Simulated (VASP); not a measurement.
Computed with r2SCAN meta-GGA, VASP's PBE PAW potentials (set 64) (plane waves; VASP). Each cell was relaxed at this level, without spin-orbit coupling.

Question: Which of these comes out without a gap?
A) ZnO, P6_3mc (186)
B) PbO, P4/nmm (129)
C) SrTe, Fm-3m (225)
D) ZrB2, P6/mmm (191)

Answer: D, ZrB2, P6/mmm (191). The others have gaps of 1.23 eV (ZnO, P6_3mc (186)), 1.77 eV (PbO, P4/nmm (129)), 2.15 eV (SrTe, Fm-3m (225)).
